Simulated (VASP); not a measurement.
Write the native input for VASP 6.6.1 that does the following.

* Task: single point
* Functional: PBEsol
* Potentials or basis: VASP PAW PBE potentials, release 64 (B, Bi_d)
* Cutoff: 520 eV
* k mesh: 3 × 3 × 2
* Occupations: fermi-dirac, width 0.039 eV
* Spin: no spin polarisation
* Dipole correction: no
* Further INCAR settings: LREAL = Auto; ALGO = Normal; EDIFF = 1e-06; NBANDS = 86

The structure of BiB lies in POSCAR:

```
BiB
1.0
    7.7311530133      0.0000000000      0.0000000000
   -3.8655765066      6.6953749100      0.0000000000
    0.0000000000      0.0000000000      6.3754468436
B Bi
8 8
Direct
    0.1781191746      0.3402844547      0.0075729594
    0.3348810420      0.1657084204      0.4980292484
    0.1643604462      0.8311476317      0.0037859307
    0.3317236292      0.6723884862      0.5040895295
    0.6616974923      0.3311965394     -0.0032546738
    0.8364590704      0.1675726924      0.4895035715
    0.6718875885      0.8389050763     -0.0050932901
    0.8245654611      0.6600704306      0.5060740179
    0.1687114408      0.3297906435      0.3769826741
    0.3254847185      0.1683066318      0.8688746273
    0.1514099880      0.8224431154      0.3778582206
    0.3314139373      0.6670344917      0.8796271285
    0.6706087376      0.3363901246      0.3702218931
    0.8462555446      0.1787614609      0.8749899633
    0.6706287962      0.8305839590      0.3742354157
    0.8352957705      0.6663133969      0.8753273515
```

One way to write it, as run:

INCAR

```
SYSTEM = BiB
PREC = Accurate ; ENCUT = 520
EDIFF = 1E-6 ; ISMEAR = -1
SIGMA = 0.039 ; LREAL = Auto
LASPH = .True. ; NELM = 80
ALGO = Normal ; ISIF = 2
LWAVE = .False. ; LCHARG = .False.
GGA = PS ; NBANDS = 86
```

KPOINTS

```
Automatic mesh
0
Gamma
  3 3 2
  0 0 0
```

Potentials or basis: VASP PAW PBE potentials, release 64 (B, Bi_d).

Command:

```console
$ cat potpaw_PBE.64/B/POTCAR potpaw_PBE.64/Bi_d/POTCAR > POTCAR
$ mpirun -np 1 vasp_std > vasp.out
```

It gave:

| Property | Result |
| --- | --- |
| Pressure | -1.4 GPa |
| Largest force | 0.957 eV/Å |
| Band gap on the k mesh | 0.07 eV |

Caveat: the k points lie up to 0.49 Å⁻¹ apart; the atoms stand as in a frame of molecular dynamics; the structure was generated, so it needn't be the stable form of BiB; the PAW data sets were made with another functional, which shifts forces and pressure a little; spin-orbit coupling is left out, which moves the levels of the heavy elements.

Run time: 5.3 min on 1 thread of AMD EPYC 9R45 96-Core Processor (Zen 5), with other jobs on the host, peak memory 0.47 GiB.
